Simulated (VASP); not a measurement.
```yaml
crystal:
  lattice:
    - [0.00000, 2.29828, 2.30392]
    - [2.37110, 0.00000, 2.30392]
    - [2.37110, 2.29828, 0.00000]
  atoms:
    - { symbol: Hf, position: [0.00000, 0.00000, 0.00000] }
    - { symbol: C, position: [0.48286, 0.51714, 0.51714] }
```

The base run (VASP): PBE GGA, plane waves, VASP's PBE PAW potentials (set 64). Settings: 520 eV cut-off, 12×12×12 Γ-centred mesh, first-order Methfessel-Paxton smearing of 0.10 eV, potentials Hf_pv C.

One setting is varied; ΔE counts from the most expensive setting. The base run took about 2 core-minutes. Costs are core time on shared hosts, one run each; read them as rough ratios.

The pressure holds a Pulay error that falls with the cut-off, as the column shows.

```json
[
 {"setting": "ENCUT = 250", "cost over the base run": "about 1/2", "electronic steps": "13", "ΔE (meV/atom)": "-12.7", "pressure (GPa)": "-12.97"},
 {"setting": "ENCUT = 375", "cost over the base run": "within a factor of 2", "electronic steps": "13", "ΔE (meV/atom)": "0.1", "pressure (GPa)": "-0.99"},
 {"setting": "ENCUT = 500", "cost over the base run": "within a factor of 2", "electronic steps": "13", "ΔE (meV/atom)": "2.2", "pressure (GPa)": "0.70"},
 {"setting": "ENCUT = 475", "cost over the base run": "within a factor of 2", "electronic steps": "13", "ΔE (meV/atom)": "1.8", "pressure (GPa)": "0.64"},
 {"setting": "base run", "cost over the base run": "reference", "electronic steps": "13", "ΔE (meV/atom)": "2.2", "pressure (GPa)": "0.71"},
 {"setting": "ENCUT = 675", "cost over the base run": "within a factor of 2", "electronic steps": "13", "ΔE (meV/atom)": "0.8", "pressure (GPa)": "0.59"},
 {"setting": "ENCUT = 650", "cost over the base run": "within a factor of 2", "electronic steps": "13", "ΔE (meV/atom)": "1.1", "pressure (GPa)": "0.59"},
 {"setting": "ENCUT = 775", "cost over the base run": "within a factor of 2", "electronic steps": "13", "ΔE (meV/atom)": "0.0", "pressure (GPa)": "0.64"}
]
```

Left out are runs that failed, have no time on record or changed the cell.

The compound is HfC in the rock salt structure. The cell was not relaxed at this level, it is distorted from the ideal structure.
